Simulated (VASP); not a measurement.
Output of a VASP run:

File OUTCAR:
```
 ion  position               nearest neighbor table
   1  0.000  0.500  0.500-   2 2.65   3 2.65   4 2.65   3 2.65   4 2.65   2 2.65   4 2.65   4 2.65
                             2 2.65   3 2.65   3 2.65   2 2.65
   2  0.500  0.000  0.500-   1 2.65   3 2.65   4 2.65   3 2.65   4 2.65   1 2.65   3 2.65   3 2.65
                             1 2.65   4 2.65   4 2.65   1 2.65
   3  0.500  0.500  0.000-   1 2.65   2 2.65   4 2.65   1 2.65   2 2.65   2 2.65   4 2.65   2 2.65
                             1 2.65   4 2.65   1 2.65   4 2.65
   4  0.000  0.000  0.000-   1 2.65   2 2.65   3 2.65   1 2.65   2 2.65   1 2.65   3 2.65   1 2.65
                             2 2.65   3 2.65   2 2.65   3 2.65
  LATTYP: Found a simple cubic cell.
 ALAT       =     3.7439943983
 Subroutine PRICEL returns:
 Original cell was already a primitive cell.
 Subroutine GETGRP returns: Found 48 space group operations
The static configuration has the point symmetry O_h .
The dynamic configuration has the point symmetry O_h .
 Subroutine INISYM returns: Found 48 space group operations
 Subroutine IBZKPT returns following result:
 Found     35 irreducible k-points:

 Following reciprocal coordinates:
            Coordinates               Weight
  0.000000  0.000000  0.000000      1.000000
  0.125000  0.000000  0.000000      6.000000
  0.250000  0.000000  0.000000      6.000000
  0.375000  0.000000  0.000000      6.000000
  0.500000  0.000000  0.000000      3.000000
  0.125000  0.125000  0.000000     12.000000
  0.250000  0.125000  0.000000     24.000000
  0.375000  0.125000  0.000000     24.000000
  0.500000  0.125000  0.000000     12.000000
  0.250000  0.250000  0.000000     12.000000
  0.375000  0.250000  0.000000     24.000000
  0.500000  0.250000  0.000000     12.000000
  0.375000  0.375000  0.000000     12.000000
  0.500000  0.375000  0.000000     12.000000
  0.500000  0.500000  0.000000      3.000000
  0.125000  0.125000  0.125000      8.000000
  0.250000  0.125000  0.125000     24.000000
  0.375000  0.125000  0.125000     24.000000
  0.500000  0.125000  0.125000     12.000000
  0.250000  0.250000  0.125000     24.000000
  0.375000  0.250000  0.125000     48.000000
  0.500000  0.250000  0.125000     24.000000
  0.375000  0.375000  0.125000     24.000000
  0.500000  0.375000  0.125000     24.000000
  0.500000  0.500000  0.125000      6.000000
  0.250000  0.250000  0.250000      8.000000
  0.375000  0.250000  0.250000     24.000000
  0.500000  0.250000  0.250000     12.000000
  0.375000  0.375000  0.250000     24.000000
  0.500000  0.375000  0.250000     24.000000
  0.500000  0.500000  0.250000      6.000000
  0.375000  0.375000  0.375000      8.000000
  0.500000  0.375000  0.375000     12.000000
  0.500000  0.500000  0.375000      6.000000
  0.500000  0.500000  0.500000      1.000000
   k-points           NKPTS =     35   k-points in BZ     NKDIM =     35   number of bands    NBANDS=     26
   number of dos      NEDOS =    301   number of ions     NIONS =      4
   total plane-waves  NPLWV =  21952
   dimension x,y,z NGX =    28 NGY =   28 NGZ =   28
   dimension x,y,z NGXF=    56 NGYF=   56 NGZF=   56
   ions per type =               3   1
   PREC   = accura    normal or accurate (medium, high low for compatibility)
   ISTART =      0    job   : 0-new  1-cont  2-samecut
   ICHARG =      2    charge: 1-file 2-atom 10-const
   ISPIN  =      1    spin polarized calculation?
   LNONCOLLINEAR =      F non collinear calculations
   LSORBIT =      F    spin-orbit coupling
   INIWAV =      1    electr: 0-lowe 1-rand  2-diag
   ENCUT  =  500.0 eV  36.75 Ry    6.06 a.u.   6.83  6.83  6.83*2*pi/ulx,y,z
   NELM   =    100;   NELMIN=  2; NELMDL= -5     # of ELM steps
   EDIFF  = 0.1E-05   stopping-criterion for ELM
   LREAL  =      F    real-space projection
   NLSPLINE    = F    spline interpolate recip. space projectors
   LMAXMIX     =    6 max onsite mixed and CHGCAR
   VOSKOWN=      0    Vosko Wilk Nusair interpolation
   EDIFFG = -.2E-01   stopping-criterion for IOM
   NSW    =     40    number of steps for IOM
   NBLOCK =      1;   KBLOCK =     40    inner block; outer block
...
```

OSZICAR:
```
       N       E                     dE             d eps       ncg     rms          rms(c)
DAV:   1     0.352252867853E+03    0.35225E+03   -0.20194E+04  1884   0.266E+03
DAV:   2     0.164977097640E+02   -0.33576E+03   -0.32663E+03  1824   0.440E+02
DAV:   3    -0.161318312899E+02   -0.32630E+02   -0.31068E+02  2324   0.175E+02
DAV:   4    -0.171919250076E+02   -0.10601E+01   -0.10503E+01  2504   0.351E+01
DAV:   5    -0.172082789925E+02   -0.16354E-01   -0.16099E-01  2664   0.326E+00    0.157E+01
DAV:   6    -0.156769172757E+02    0.15314E+01   -0.26390E+01  2068   0.116E+02    0.734E+00
DAV:   7    -0.145928003215E+02    0.10841E+01   -0.68678E+00  2248   0.858E+01    0.504E+00
DAV:   8    -0.145807038909E+02    0.12096E-01   -0.44902E-01  2566   0.844E+00    0.331E+00
DAV:   9    -0.145815295854E+02   -0.82569E-03   -0.30243E-01  2810   0.134E+01    0.195E+00
DAV:  10    -0.145527855082E+02    0.28744E-01   -0.14148E-01  2950   0.102E+01    0.170E-01
DAV:  11    -0.145537044919E+02   -0.91898E-03   -0.13041E-02  2616   0.131E+00    0.226E-01
DAV:  12    -0.145535311723E+02    0.17332E-03   -0.34481E-04  2764   0.242E-01    0.851E-02
DAV:  13    -0.145534893358E+02    0.41837E-04   -0.20694E-04  2756   0.158E-01    0.153E-02
DAV:  14    -0.145534893558E+02   -0.20011E-07   -0.15093E-05  1976   0.417E-02    0.872E-03
DAV:  15    -0.145534894261E+02   -0.70338E-07   -0.28582E-07  1014   0.867E-03
   1 F= -.12915674E+02 E0= -.12915190E+02  d E =-.129157E+02
```

### OUTCAR
```
------------------------ aborting loop because EDIFF is reached ----------------------------------------
  FORCE on cell =-STRESS in cart. coord.  units (eV):
  Direction    XX          YY          ZZ          XY          YZ          ZX
  --------------------------------------------------------------------------------------
  Total        1.6530751      1.6530751      1.6530751      0.0000000      0.0000000     -0.0000000
  in kB       50.4658516     50.4658516     50.4658516      0.0000000      0.0000000     -0.0000000
  external PRESSURE =       0.4658516 kB  Pullay stress =      50.0000000 kB
  volume of cell :       52.48
      direct lattice vectors                 reciprocal lattice vectors
     3.743994398  0.000000000  0.000000000     0.267094417  0.000000000  0.000000000
     0.000000000  3.743994398  0.000000000     0.000000000  0.267094417  0.000000000
     0.000000000  0.000000000  3.743994398     0.000000000  0.000000000  0.267094417
  FREE ENERGIE OF THE ION-ELECTRON SYSTEM (eV)
  ---------------------------------------------------
  free  energy   TOTEN  =       -14.5534894261 eV

  energy  without entropy=      -14.5520393267  energy(sigma->0) =      -14.55300606
  enthalpy is  TOTEN    =       -12.9156738661 eV   P V=        1.6378155600

 reached required accuracy - stopping structural energy minimisation
```
(Selected blocks of OUTCAR.)

**POSCAR**
```
Cu3Au
1
    3.7439943983     0.0000000000     0.0000000000
   -0.0000000000     3.7439943983     0.0000000000
   -0.0000000000    -0.0000000000     3.7439943983
Cu Au
3 1
Direct
  0.0000000000   0.5000000000   0.5000000000
  0.5000000000   0.0000000000   0.5000000000
  0.5000000000   0.5000000000   0.0000000000
  0.0000000000   0.0000000000   0.0000000000
```

Task: Write an INCAR and KPOINTS that could have produced this output.

Result: One answer among several that fit: the input of the run itself, PBE GGA, plane waves, VASP's PBE PAW potentials (set 64).

KPOINTS:
```
kpoints
0
gamma
  8 8 8
0 0 0
```

INCAR:
```
! general
SYSTEM   =  Cu3Au
PREC     =  Accurate
ENCUT    =  500   ! plane-wave cut-off (eV)
LREAL    =  .FALSE.
LASPH    =  .TRUE.   ! aspherical one-centre terms

! electronic loop
EDIFF    =  1E-6
NELM     =  100
ALGO     =  Normal
LMAXMIX  =  6   ! l cut-off of mixed one-centre charges

! smearing
ISMEAR   =  1   ! Methfessel-Paxton
SIGMA    =  0.1

! functional
GGA      =  PE

! ions
IBRION   =  2
NSW      =  40   ! most ionic steps
ISIF     =  3   ! ions, shape and volume
EDIFFG   =  -0.02   ! ionic stop
PSTRESS  =  50   ! kbar

! output
LWAVE    =  .FALSE.
LCHARG   =  .FALSE.
```

POTCAR, in this order: Cu Au (PBE.64 set). Program: vasp_std.

The compound is Cu3Au in the L1_2 structure. It was relaxed first under an external pressure of 5 GPa.
